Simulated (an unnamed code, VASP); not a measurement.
# Ag3TeF (antiperovskite type (invented)): VASP beside the unnamed code, part 2 of 2

Wanted: the spread between two codes on one cell, functional and k mesh. The cell is generated by rule, not measured, and may not be a known phase. The two relaxations start from unlike cells of this crystal (the structure described is the unnamed code's start), so only their ends are compared.

VASP 6.6.1 and the unnamed code.

So far: The structure; the unnamed code: relaxation of cell and atoms, PBEsol, spin-orbit coupling.

## (3) VASP: relaxation of cell and atoms, PBEsol, spin-orbit coupling

Level of this step: PBEsol, spin-orbit coupling; plane waves and PAW (F, Te, Ag); invented cell (VASP).

Its own start cell and the same functional, mesh and smearing now go to VASP, with its own data sets.

Lines of VASP's logs that name or quote its potential files are left out.

Contents of INCAR:

```
SYSTEM = Ag3TeF
PREC = Accurate
ENCUT = 600
EDIFF = 1E-07
NELM = 200
ISMEAR = 0
SIGMA = 0.1
LREAL = .FALSE.
ALGO = Normal
GGA = PS
LNONCOLLINEAR = .TRUE.
MAGMOM = 0 0 0 0 0 0 0 0 0 0 0 0 0 0 0
NBANDS = 58
GGA_COMPAT = .FALSE.
LASPH = .TRUE.
LSORBIT = .TRUE.
LMAXMIX = 4
LORBIT = 11
LWAVE = .FALSE.
LCHARG = .FALSE.
ISIF = 3
IBRION = 2
NSW = 80
EDIFFG = -0.005
NELMIN = 4
EFERMI = MIDGAP
KPAR = 2
```

Contents of POSCAR:

```
Ag3TeF
1.0
    5.1533133199      0.0000000000      0.0000000000
    0.0000000000      5.1533133199      0.0000000000
    0.0000000000      0.0000000000      5.1533133199
F Te Ag
1 1 3
Direct
    0.0000000000      0.0000000000      0.0000000000
    0.5000000000      0.5000000000      0.5000000000
    0.5000000000      0.5000000000      0.0000000000
    0.5000000000      0.0000000000      0.5000000000
    0.0000000000      0.5000000000      0.5000000000
```

Contents of KPOINTS:

```
Automatic mesh
0
Gamma
6 6 6
0 0 0
```

The projector-augmented-wave data sets are F, Te and Ag (PBE family, release 64).

Launch:

```bash
$ mpirun -np 2 vasp_ncl
```

Numbers of over 12 decimals in the logs are rounded to 6 here.

Output:

```text
[banner, memory and clock lines left out]
running    2 mpi-ranks, on    1 nodes
 distrk:  each k-point on    1 cores,    2 groups
 distr:  one band on    1 cores,    1 groups

 POSCAR found type information on POSCAR F TeAg
 POSCAR found :  3 types and       5 ions
|                                                                             |
|               ----> ADVICE to this user running VASP <----                  |
|                                                                             |
|     You enforced a specific xc type in the INCAR file but a different       |
|     [... a line on the potential file left out ...]
|     I HOPE YOU KNOW WHAT YOU ARE DOING!                                     |
|                                                                             |

 LDA part: xc-table for (Slater+PW92), standard interpolation
 POSCAR, INCAR and KPOINTS ok, starting setup
 FFT: planning ... GRIDC
 FFT: planning ... GRID_SOFT
 FFT: planning ... GRID
 WAVECAR not read
 entering main loop
       N       E                     dE             d eps       ncg     rms          rms(c)
DAV:   1     0.313231255826E+03    0.31323E+03   -0.23148E+04  2320   0.160E+03
DAV:   2     0.107697828344E+01   -0.31215E+03   -0.29545E+03  2524   0.325E+02
DAV:   3    -0.182636046384E+02   -0.19341E+02   -0.19092E+02  2618   0.767E+01
DAV:   4    -0.185737676287E+02   -0.31016E+00   -0.30971E+00  2658   0.974E+00
DAV:   5    -0.185771815346E+02   -0.34139E-02   -0.34129E-02  2594   0.104E+00    0.115E+01
DAV:   6    -0.153577664762E+02    0.32194E+01   -0.10979E+01  2436   0.264E+01    0.785E+00
DAV:   7    -0.152479731896E+02    0.10979E+00   -0.13359E+00  2384   0.619E+00    0.477E+00
DAV:   8    -0.151200548770E+02    0.12792E+00   -0.30560E-01  2520   0.293E+00    0.244E+00
DAV:   9    -0.151041928816E+02    0.15862E-01   -0.48963E-02  2760   0.961E-01    0.410E-01
DAV:  10    -0.151062818887E+02   -0.20890E-02   -0.90792E-03  2430   0.413E-01    0.261E-01
DAV:  11    -0.151070893638E+02   -0.80748E-03   -0.33660E-03  2486   0.235E-01    0.115E-01
DAV:  12    -0.151071075492E+02   -0.18185E-04   -0.14581E-03  2470   0.142E-01    0.523E-02
DAV:  13    -0.151071052110E+02    0.23382E-05   -0.15683E-04  2422   0.626E-02    0.225E-02
DAV:  14    -0.151071180390E+02   -0.12828E-04   -0.29052E-05  2424   0.296E-02    0.580E-03
DAV:  15    -0.151071175600E+02    0.47899E-06   -0.20231E-06  2504   0.823E-03    0.255E-03
DAV:  16    -0.151071176555E+02   -0.95512E-07   -0.41065E-07  2182   0.275E-03
   1 F= -.15107118E+02 E0= -.15107118E+02  d E =-.151071E+02  mag=     0.0000     0.0000    -0.0000
 curvature:   0.00 expect dE= 0.000E+00 dE for cont linesearch  0.000E+00
 trial: gam= 0.00000 g(F)=  0.000E+00 g(S)=  0.208E-03 ort = 0.000E+00 (trialstep = 0.100E+01)
 search vector abs. value=  0.208E-03
 bond charge predicted
       N       E                     dE             d eps       ncg     rms          rms(c)
DAV:   1    -0.151109284476E+02   -0.38109E-02   -0.62293E-02  2380   0.201E+00    0.448E-01
DAV:   2    -0.151075753887E+02    0.33531E-02   -0.18364E-02  2328   0.985E-01    0.151E-01
DAV:   3    -0.151072855005E+02    0.28989E-03   -0.25806E-03  2464   0.220E-01    0.113E-01
DAV:   4    -0.151072264535E+02    0.59047E-04   -0.23748E-04  2360   0.625E-02    0.625E-02
DAV:   5    -0.151072173293E+02    0.91242E-05   -0.49213E-05  2418   0.302E-02    0.153E-02
DAV:   6    -0.151072171410E+02    0.18824E-06   -0.36421E-06  2404   0.983E-03    0.930E-03
DAV:   7    -0.151072172431E+02   -0.10211E-06   -0.66176E-07  2320   0.390E-03    0.466E-03
DAV:   8    -0.151072173451E+02   -0.10198E-06   -0.15754E-07  1962   0.202E-03    0.153E-03
DAV:   9    -0.151072173840E+02   -0.38926E-07   -0.69095E-08  1390   0.127E-03
   2 F= -.15107217E+02 E0= -.15107217E+02  d E =-.997285E-04  mag=     0.0000    -0.0000     0.0000
 trial-energy change:   -0.000100  1 .order   -0.000100   -0.000208    0.000008
 step:   0.9625(harm=  0.9630)  dis= 0.00000  next Energy=   -15.107218 (dE=-0.999E-04)
 reached required accuracy - stopping structural energy minimisation
```

Hardware: 2 MPI ranks of Intel Xeon Platinum 8488C (Sapphire Rapids), shared host.

Parts of OUTCAR (step 3):

```text
ion  position               nearest neighbor table
   1  0.000  0.000  0.000-
   2  0.500  0.500  0.500-   3 2.58   4 2.58   5 2.58   3 2.58   4 2.58   5 2.58
   3  0.500  0.500  0.000-   2 2.58   2 2.58
   4  0.500  0.000  0.500-   2 2.58   2 2.58
   5  0.000  0.500  0.500-   2 2.58   2 2.58

  LATTYP: Found a simple cubic cell.
 ALAT       =     5.1533133199

 Subroutine GETGRP returns: Found 48 space group operations
 (whereof 48 operations were pure point group operations)

The static configuration has the point symmetry O_h .

 Found     20 irreducible k-points:

   k-points           NKPTS =     20   k-points in BZ     NKDIM =     20   number of bands    NBANDS=     58

   dimension x,y,z NGX =    42 NGY =   42 NGZ =   42
   dimension x,y,z NGXF=    84 NGYF=   84 NGZF=   84

   ENCUT  =  600.0 eV  44.10 Ry    6.64 a.u.  10.29 10.29 10.29*2*pi/ulx,y,z

   NELECT =      46.0000    total number of electrons

 k-points in reciprocal lattice and weights: Automatic mesh
   0.00000000  0.00000000  0.00000000       0.005
   0.16666667  0.00000000  0.00000000       0.028
   0.33333333  0.00000000  0.00000000       0.028
   0.50000000  0.00000000  0.00000000       0.014
   0.16666667  0.16666667  0.00000000       0.056
   0.33333333  0.16666667  0.00000000       0.111
   0.50000000  0.16666667  0.00000000       0.056
   0.33333333  0.33333333  0.00000000       0.056
   0.50000000  0.33333333  0.00000000       0.056
[...]
0.50000000  0.50000000  0.33333333       0.028
   0.50000000  0.50000000  0.50000000       0.005

 average (electrostatic) potential at core
       1 -73.2685       2 -92.2497       3 -76.0860       4 -76.0860       5 -76.0860

 E-fermi :   2.7504

 k-point     1 :       0.0000    0.0000    0.0000
  band No.  band energies     occupation
    ...
     42       1.7293      1.00000
     43       1.8058      1.00000
     44       1.8058      1.00000
     45       1.8058      1.00000
     46       1.8058      1.00000
     47       3.4969      0.00000
     48       3.4969      0.00000
     49       4.1527      0.00000
     50       4.1527      0.00000
     51       4.1527      0.00000
    ...

 k-point     2 :       0.1667    0.0000    0.0000
  band No.  band energies     occupation
    ...
     42       1.7058      1.00000
     43       1.7786      1.00000
     44       1.7786      1.00000
     45       1.8106      1.00000
     46       1.8106      1.00000
     47       3.7631      0.00000
     48       3.7631      0.00000
     49       4.1950      0.00000
     50       4.1950      0.00000
     51       4.7375      0.00000
    ...

 k-point     3 :       0.3333    0.0000    0.0000
  band No.  band energies     occupation
    ...
     42       1.6244      1.00000
     43       1.7748      1.00000
     44       1.7748      1.00000
     45       1.8126      1.00000
     46       1.8126      1.00000
     47       3.8870      0.00000
     48       3.8870      0.00000
     49       4.2904      0.00000
     50       4.2904      0.00000
     51       6.4901      0.00000
    ...

  Total        0.0032625      0.0032625      0.0032625     -0.0000000      0.0000000      0.0000000
  in kB        0.0382891      0.0382891      0.0382891     -0.0000000      0.0000000      0.0000000
  external PRESSURE =       0.0382891 kB  Pullay stress =       0.0000000 kB

  energy-cutoff  :      600.00
  volume of cell :      136.52
      direct lattice vectors                 reciprocal lattice vectors
     5.149095012 -0.000000000  0.000000000     0.194208885  0.000000000  0.000000000
    -0.000000000  5.149095012  0.000000000     0.000000000  0.194208885  0.000000000
    -0.000000000 -0.000000000  5.149095012    -0.000000000 -0.000000000  0.194208885

 POSITION                                       TOTAL-FORCE (eV/Angst)
 -----------------------------------------------------------------------------------
      0.00000      0.00000      0.00000         0.000000      0.000000      0.000000
      2.57455      2.57455      2.57455         0.000000      0.000000      0.000000
      2.57455      2.57455      0.00000        -0.000000      0.000000      0.000000
      2.57455     -0.00000      2.57455        -0.000000     -0.000000      0.000000
     -0.00000      2.57455      2.57455         0.000000     -0.000000      0.000000
 -----------------------------------------------------------------------------------
    total drift:                                0.000000     -0.000000     -0.000000

  FREE ENERGIE OF THE ION-ELECTRON SYSTEM (eV)
  ---------------------------------------------------
  free  energy   TOTEN  =       -15.1072173840 eV

  energy  without entropy=      -15.1072173840  energy(sigma->0) =      -15.10721738

 reached required accuracy - stopping structural energy minimisation

 Spin-Orbit-Coupling matrix elements
 Ion:    1  E_soc:     -0.0006220
 Ion:    2  E_soc:     -0.1754139
 Ion:    3  E_soc:     -0.0429474
 Ion:    4  E_soc:     -0.0429474
 Ion:    5  E_soc:     -0.0429472

 total charge
# of ion       s       p       d       tot
------------------------------------------
    1        1.730   4.234   0.000   5.964
    2        1.309   2.134   0.085   3.527
    3        0.344   0.196   9.279   9.819
    4        0.344   0.196   9.279   9.819
    5        0.344   0.196   9.279   9.819
--------------------------------------------------
tot          4.072   6.955  27.921  38.948

 magnetization (x)
# of ion       s       p       d       tot
------------------------------------------
    1        0.000   0.000   0.000   0.000
    2       -0.000   0.000   0.000  -0.000
    3        0.000  -0.000  -0.000  -0.000
    4        0.000   0.000  -0.000   0.000
    5        0.000  -0.000  -0.000  -0.000
--------------------------------------------------
tot          0.000  -0.000  -0.000  -0.000

 magnetization (y)
# of ion       s       p       d       tot
------------------------------------------
    1        0.000   0.000   0.000   0.000
    2       -0.000   0.000  -0.000  -0.000
    3       -0.000   0.000   0.000   0.000
    4        0.000  -0.000  -0.000  -0.000
    5       -0.000   0.000   0.000  -0.000
--------------------------------------------------
tot         -0.000   0.000   0.000   0.000

 magnetization (z)
# of ion       s       p       d       tot
------------------------------------------
    1       -0.000   0.000   0.000  -0.000
    2       -0.000   0.000  -0.000   0.000
    3        0.000  -0.000   0.000  -0.000
    4        0.000  -0.000  -0.000  -0.000
    5       -0.000   0.000   0.000  -0.000
--------------------------------------------------
tot          0.000  -0.000  -0.000  -0.000

[... 3 further parts left out ...]
```

The run keeps the 48 symmetry operations of its start, so it cannot find a distortion of lower symmetry.

## (4) Comparison

Known differences besides the potentials themselves: spin-orbit coupling enters by fully relativistic files in the unnamed code and inside the spheres in VASP; the data sets hold 80 valence electrons in the unnamed code (on its fully relativistic PAW (standard-fr) files) and 46 in VASP; the cutoff is 420 eV in the unnamed code and 600 eV in VASP; the unnamed code makes its cores anew for this functional, VASP keeps those of its PBE data sets; the unnamed code adds a Pulay correction to the stress that steers its cell, VASP none. Total energies have different zeros and are not compared.

Both answers:

```csv
quantity,unnamed code,VASP,difference
volume (Å³),136.79,136.52,+0.20 %
"edge a after relaxation, in the typed setting (Å)",5.152,5.149,+0.07 %
```

## (5) What came out

| Property | Result |
| --- | --- |
| difference in volume (relaxation of cell and atoms, PBEsol, spin-orbit coupling) | 0.20 % |

**Reading.** The difference in volume is 0.20 % (relaxation of cell and atoms, PBEsol, spin-orbit coupling), within the 1.2 % picked in this series as the mark of a large difference, as far as the stopping tolerances let one tell. The data sets hold unlike numbers of valence electrons (80 in the unnamed code and 46 in VASP), so part of the differences may come from the potentials. Such differences can come from data sets, numerical settings and the points named under the comparisons, not from the functional's error against experiment.

[Lines on the potential files, build, host, timing and source positions are cut from VASP's logs without a mark.]

[Logs are printed without paths, hosts, clocks, repeated set-up lines and the standing remarks that a program may print on its own settings, such as how far it seeks lower states.]

[Hosts, paths, dates, database ids (printed as entryN), source tags and the programs' standing remarks are cut or masked in the printed files.]

[VASP runs that did not converge can be left out without a line of their own.]
